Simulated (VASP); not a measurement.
# BeB (F-43m) in VASP: single point with PBE

Aim: the single point of BeB with PBE.

Program: VASP 6.6.1. These are calculated values, not measurements. Logs are shortened: lines on timing, memory, paths and dates and some standing lists are left out, and cuts for length are marked.

## Step 1: The structure

The structure is cubic, space group F-43m (No. 216). Conventional cell: a = 3.911 Å, b = 3.911 Å, c = 3.911 Å, α = 90.00°, β = 90.00°, γ = 90.00°. B (site symmetry -43m) has 4 Be at 1.69 Å as nearest neighbours. Be (site symmetry -43m) is surrounded by 4 B at 1.69 Å.

The cell was built by a generator and needn't be a form met in nature.

## Step 2: Single point, PBE

Input file INCAR:

```
  PREC = Accurate
  ENCUT = 520
  EDIFF = 1E-6
  ISMEAR = -1
  SIGMA = 0.1
  LREAL = False
  LASPH = True
  NELM = 60
  ALGO = Fast
  ISIF = 2
  LWAVE = False
  LCHARG = False
  GGA = PE
  NBANDS = 10
```

Input file KPOINTS:

```
Automatic mesh
0
Gamma
  15 15 15
```

Input file POSCAR:

```
BeB
1.0
    0.0000000000      1.9552870000      1.9552870000
    1.9552870000      0.0000000000      1.9552870000
    1.9552870000      1.9552870000      0.0000000000
B Be
1 1
Direct
    0.0000000000      0.0000000000      0.0000000000
    0.2500000000      0.2500000000      0.2500000000
```

Potentials or basis: VASP PAW PBE potentials, release 64 (B, Be).

On the command line:

```sh
cat potpaw_PBE.64/B/POTCAR potpaw_PBE.64/Be/POTCAR > POTCAR
mpirun -np 1 vasp_std > vasp.out
```

OUTCAR:

```text
PREC = Accurate
   ENCUT = 520
   EDIFF = 1E-6
   ISMEAR = -1
   LREAL = False
   LASPH = True
   NELM = 60
   ISIF = 2
   GGA = PE

 ion  position               nearest neighbor table
   1  0.000  0.000  0.000-   2 1.69   2 1.69   2 1.69   2 1.69
   2  0.250  0.250  0.250-   1 1.69   1 1.69   1 1.69   1 1.69

  LATTYP: Found a face centered cubic cell.
 ALAT       =     3.9105740000

  Lattice vectors:

 A1 = (   0.0000000000,   1.9552870000,   1.9552870000)
 A2 = (   1.9552870000,   0.0000000000,   1.9552870000)
 A3 = (   1.9552870000,   1.9552870000,   0.0000000000)

Analysis of symmetry for initial positions (statically):
=====================================================================
 Subroutine PRICEL returns:
 Original cell was already a primitive cell.

 Routine SETGRP: Setting up the symmetry group for a
 face centered cubic supercell.

 Subroutine GETGRP returns: Found 24 space group operations
 (whereof 24 operations were pure point group operations)
 out of a pool of 48 trial point group operations.

The static configuration has the point symmetry T_d .

Analysis of symmetry for dynamics (positions and initial velocities):
=====================================================================
 Subroutine PRICEL returns:
 Original cell was already a primitive cell.

 Routine SETGRP: Setting up the symmetry group for a
 face centered cubic supercell.

 Subroutine GETGRP returns: Found 24 space group operations
 (whereof 24 operations were pure point group operations)
 out of a pool of 48 trial point group operations.

The dynamic configuration has the point symmetry T_d .

 Subroutine INISYM returns: Found 24 space group operations
 (whereof 24 operations are pure point group operations),
 and found     1 'primitive' translations

----------------------------------------------------------------------------------------

                                     Primitive cell

  volume of cell :      14.9507

  direct lattice vectors                    reciprocal lattice vectors
     0.000000000  1.955287000  1.955287000    -0.255716936  0.255716936  0.255716936
     1.955287000  0.000000000  1.955287000     0.255716936 -0.255716936  0.255716936
     1.955287000  1.955287000  0.000000000     0.255716936  0.255716936 -0.255716936

  length of vectors
     2.765193394  2.765193394  2.765193394     0.442914725  0.442914725  0.442914725

  position of ions in fractional coordinates (direct lattice)
     0.000000000  0.000000000  0.000000000
     0.250000000  0.250000000  0.250000000

  ion indices of the primitive-cell ions
   primitive index   ion index
                 1           1
                 2           2

----------------------------------------------------------------------------------------

 KPOINTS: Automatic mesh

Automatic generation of k-mesh.
 Grid dimensions read from file:
 generate k-points for:   15   15   15

 Generating k-lattice:

  Cartesian coordinates                     Fractional coordinates (reciprocal lattice)
    -0.017047796  0.017047796  0.017047796     0.066666667  0.000000000  0.000000000
     0.017047796 -0.017047796  0.017047796     0.000000000  0.066666667  0.000000000
     0.017047796  0.017047796 -0.017047796     0.000000000  0.000000000  0.066666667

  Length of vectors
     0.029527648  0.029527648  0.029527648

  Shift w.r.t. Gamma in fractional coordinates (k-lattice)
     0.000000000  0.000000000  0.000000000

 Subroutine IBZKPT returns following result:
 ===========================================

 Found    120 irreducible k-points:

 Following reciprocal coordinates:
            Coordinates               Weight
  0.000000  0.000000  0.000000      1.000000
  0.066667  0.000000  0.000000      8.000000
  0.133333  0.000000  0.000000      8.000000
  0.200000  0.000000  0.000000      8.000000
  0.266667  0.000000  0.000000      8.000000
  0.333333  0.000000  0.000000      8.000000
[... 16 lines left out ...]
  0.133333  0.133333  0.000000      6.000000
  0.200000  0.133333  0.000000     24.000000
 [... further k-points ...]
   k-points           NKPTS =    120   k-points in BZ     NKDIM =    120   number of bands    NBANDS=     10
   number of dos      NEDOS =    301   number of ions     NIONS =      2
   total plane-waves  NPLWV =  13824
   dimension x,y,z NGX =    24 NGY =   24 NGZ =   24
   dimension x,y,z NGXF=    48 NGYF=   48 NGZF=   48
   ions per type =               1   1
   NGX,Y,Z   is equivalent  to a cutoff of  14.43, 14.43, 14.43 a.u.
   NGXF,Y,Z  is equivalent  to a cutoff of  28.86, 28.86, 28.86 a.u.
 SYSTEM =  unknown system
   PREC   = accura    normal or accurate (medium, high low for compatibility)
   ISTART =      0    job   : 0-new  1-cont  2-samecut
   ICHARG =      2    charge: 1-file 2-atom 10-const
   ISPIN  =      1    spin polarized calculation?
   LNONCOLLINEAR =      F non collinear calculations
   LSORBIT =      F    spin-orbit coupling
   LASPH  =      T    aspherical Exc in radial PAW
   ENCUT  =  520.0 eV  38.22 Ry    6.18 a.u.   5.14  5.14  5.14*2*pi/ulx,y,z
   NELM   =     60;   NELMIN=  2; NELMDL= -5     # of ELM steps
   EDIFF  = 0.1E-05   stopping-criterion for ELM
   LREAL  =      F    real-space projection
   EDIFFG = 0.1E-04   stopping-criterion for IOM
   NSW    =      0    number of steps for IOM
   IBRION =     -1    ionic relax: 0-MD 1-quasi-New 2-CG
   NFREE  =      0    steps in history (QN), initial steepest desc. (CG)
   ISIF   =      2    stress and relaxation
   ISYM   =      2    0-nonsym 1-usesym 2-fastsym
   POTIM  = 0.5000    time-step for ionic-motion
   TEBEG  =    0.0;   TEEND  =   0.0 temperature during run
   PSTRESS=    0.0 pullay stress
   NELECT =       5.0000    total number of electrons
   NUPDOWN=      -1.0000    fix difference up-down
   EMIN   =  10.00;   EMAX   =-10.00  energy-range for DOS
   EFERMI =   0.00;   METHOD = LEGACY
   ISMEAR =    -1;   SIGMA  =   0.10  broadening in eV -4-tet -1-fermi 0-gaus
   EFERMI_NEDOS =   21; number of points for ismear=-14 and -15
   IALGO  =     68    algorithm
   IMIX   =      4    mixing-type and parameters
     AMIX     =   0.40;   BMIX     =  1.00
     AMIX_MAG =   1.60;   BMIX_MAG =  1.00
  volume/ion in A,a.u.               =       7.48        50.45
  Fermi-wavevector in a.u.,A,eV,Ry     =   1.136347  2.147385 17.568994  1.291285
  Thomas-Fermi vector in A             =   2.273052
   LORBIT       =      0    0 simple, 1 ext, 2 COOP (PROOUT), +10 PAW based schemes
   GGA     = PE    functional components
   LHFCALC =     F    Hartree Fock is set to
   AEXX    =    0.0000 exact exchange contribution
   IVDW    =     0    specifies the selected vdW correction
   LEPSILON=     F    determine dielectric tensor
   LRPA    =     F    only Hartree local field effects (RPA)
 non-spin polarized calculation
 RMM-DIIS sequential band-by-band and
  energy-cutoff  :      520.00
  volume of cell :       14.95
 maximum number of plane-waves:       419
 NGX is ok and might be reduce to    24
   NGX = 11   NGY = 11   NGZ = 11

 number of electron       5.0000000 magnetization

 Free energy of the ion-electron system (eV)
  ---------------------------------------------------
  ext. energy  EPLUGINS =         0.00000000
  ---------------------------------------------------
  free energy    TOTEN  =        -6.22224863 eV

  energy without entropy =       -6.18974064  energy(sigma->0) =       -6.20599464

 E-fermi :   5.3329     XC(G=0): -11.1707

 val. band max:        5.3264720989   @ k =   0.2667   0.0667   0.0000
 cond. band min:       5.3636110816   @ k =  -0.4000   0.2667   0.1333
 fundamental gap:      0.0371389828
 Fermi energy:         5.3328948563

 k-point     1 :       0.0000    0.0000    0.0000
  band No.  band energies     occupation
      1      -6.7589      2.00000
      2      10.6005      0.00000
      3      10.6005      0.00000
      4      10.6005      0.00000
      5      16.2130      0.00000
      6      16.2130      0.00000
      7      16.2130      0.00000
      8      24.2694      0.00000
      9      29.6383      0.00000
     10      29.6431      0.00000

 k-point     2 :       0.0667    0.0000    0.0000
  band No.  band energies     occupation
      1      -6.6622      2.00000
      2       9.9161      0.00000
      3      10.4291      0.00000
      4      10.4291      0.00000
      5      16.4601      0.00000
      6      16.4601      0.00000
      7      16.7348      0.00000
      8      24.2838      0.00000
      9      28.0318      0.00000
     10      28.0334      0.00000

 k-point     3 :       0.1333    0.0000    0.0000
  band No.  band energies     occupation
      1      -6.3723      2.00000
      2       8.3733      0.00000
      3      10.0147      0.00000
      4      10.0147      0.00000
      5      17.0417      0.00000
      6      17.0417      0.00000
      7      17.8006      0.00000
      8      24.1756      0.00000
      9      26.6752      0.00000
     10      26.6752      0.00000

 k-point     4 :       0.2000    0.0000    0.0000
  band No.  band energies     occupation
      1      -5.8911      2.00000
      2       6.5424      0.00001
      3       9.5270      0.00000
      4       9.5270      0.00000
      5      17.6102      0.00000
      6      17.6102      0.00000
      7      18.8830      0.00000
      8      23.7538      0.00000
      9      26.0629      0.00000
     10      26.0629      0.00000
[... 222 lines left out ...]
 k-point    22 :      -0.0667    0.0667    0.0000
  band No.  band energies     occupation
      1      -6.5010      2.00000
      2       9.3059      0.00000
      3       9.5561      0.00000
      4      10.4906      0.00000
      5      16.4758      0.00000
      6      17.1504      0.00000
      7      17.4084      0.00000
      8      24.1280      0.00000
      9      26.3249      0.00000
     10      27.3322      0.00000

 k-point    23 :       0.1333    0.1333    0.0000
  band No.  band energies     occupation
      1      -6.2426      2.00000
      2       8.8881      0.00000
      3       8.8881      0.00000
      4       9.7060      0.00000
      5      15.8971      0.00000
      6      18.5312      0.00000
      7      18.5312      0.00000
      8      21.9045      0.00000
      9      26.1221      0.00000
     10      30.3337      0.00000

 k-point    24 :       0.2000    0.1333    0.0000
  band No.  band energies     occupation
      1      -5.8883      2.00000
      2       7.6839      0.00000
      3       8.3046      0.00000
      4       9.4332      0.00000
      5      15.9740      0.00000
      6      19.3893      0.00000
      7      19.4158      0.00000
      8      20.8024      0.00000
      9      26.5411      0.00000
     10      29.6652      0.00000

 [... further k-points ...]

------------------------ aborting loop because EDIFF is reached ----------------------------------------

  FORCE on cell =-STRESS in cart. coord.  units (eV):
  Direction    XX          YY          ZZ          XY          YZ          ZX
  --------------------------------------------------------------------------------------
  -------------------------------------------------------------------------------------
  Total        6.2327257      6.2327257      6.2327257      0.0000000      0.0000000     -0.0000000
  in kB      667.9240238    667.9240238    667.9240238      0.0000000      0.0000000     -0.0000000
  external PRESSURE =     667.9240238 kB  Pullay stress =       0.0000000 kB

 VOLUME and BASIS-vectors are now :
 -----------------------------------------------------------------------------
  energy-cutoff  :      520.00
  volume of cell :       14.95
      direct lattice vectors                 reciprocal lattice vectors
     0.000000000  1.955287000  1.955287000    -0.255716936  0.255716936  0.255716936
     1.955287000  0.000000000  1.955287000     0.255716936 -0.255716936  0.255716936
     1.955287000  1.955287000  0.000000000     0.255716936  0.255716936 -0.255716936

 POSITION                                       TOTAL-FORCE (eV/Angst)
 -----------------------------------------------------------------------------------
      0.00000      0.00000      0.00000        -0.000000     -0.000000     -0.000000
      0.97764      0.97764      0.97764         0.000000      0.000000      0.000000
 -----------------------------------------------------------------------------------
    total drift:                                0.000000      0.000000      0.000000

  FREE ENERGIE OF THE ION-ELECTRON SYSTEM (eV)
  ---------------------------------------------------
  free  energy   TOTEN  =        -6.2222486304 eV

  energy  without entropy=       -6.1897406414  energy(sigma->0) =       -6.20599464
```

Run time: 15 s. Hardware: 1 thread of Intel Xeon Platinum 8488C (Sapphire Rapids), shared host; peak memory 0.13 GiB.

Results:

| Quantity | Value |
| --- | --- |
| Free energy | -6.2222 eV |
| Pressure | 66.8 GPa |
| Band gap on the k mesh | none (metal or under the smearing width) |

Caveat: the pressure on the cell as given is tens of GPa.
